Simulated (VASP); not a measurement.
```
CELL_PARAMETERS angstrom
      5.07960     0.00000     0.00000
      3.38640     3.78611     0.00000
      0.00000     0.00000    30.04923
ATOMIC_POSITIONS crystal
  Ag 0.75000 0.75000 0.26853
  Ag 0.05000 0.05000 0.29939
  Ag 0.35000 0.35000 0.33026
  Ag 0.65000 0.65000 0.36112
  Ag 0.95000 0.95000 0.39198
  Ag 0.25000 0.25000 0.42284
  Ag 0.55000 0.55000 0.45371
  Ag 0.85000 0.85000 0.48457
  Ag 0.15000 0.15000 0.51543
  Ag 0.45000 0.45000 0.54629
  Ag 0.75000 0.75000 0.57716
  Ag 0.05000 0.05000 0.60802
  Ag 0.35000 0.35000 0.63888
  Ag 0.65000 0.65000 0.66975
  Ag 0.95000 0.95000 0.70061
  Ag 0.25000 0.25000 0.73147
```

All values below come from PBE GGA, VASP's PBE PAW potentials (set 64) (plane waves; VASP 6.6.1). Settings: PREC = Normal, EDIFF = 1E-5, 400 eV cut-off, 7×7×1 Γ-centred mesh, first-order Methfessel-Paxton smearing of 0.10 eV, potentials Ag.

### Question
The ions are relaxed. Predict the relaxed structure.

### Answer

```
CELL_PARAMETERS angstrom
      5.07960     0.00000     0.00000
      3.38640     3.78611     0.00000
      0.00000     0.00000    30.04923
ATOMIC_POSITIONS crystal
  Ag 0.74786 0.74786 0.27234
  Ag 0.04972 0.04972 0.29866
  Ag 0.35267 0.35267 0.32798
  Ag 0.64873 0.64873 0.36116
  Ag 0.94934 0.94934 0.39188
  Ag 0.25093 0.25093 0.42224
  Ag 0.55108 0.55108 0.45330
  Ag 0.85064 0.85064 0.48449
  Ag 0.14936 0.14936 0.51551
  Ag 0.44892 0.44892 0.54670
  Ag 0.74907 0.74907 0.57776
  Ag 0.05066 0.05066 0.60812
  Ag 0.35127 0.35127 0.63884
  Ag 0.64733 0.64733 0.67202
  Ag 0.95028 0.95028 0.70134
  Ag 0.25214 0.25214 0.72766
```

### Question
How much energy does the relaxation gain?

### Answer
The energy (σ→0) changes by -4.5 meV/atom, in 7 ionic steps.

The cell is a thin slab with vacuum, built from Ag (fcc): (210) face.
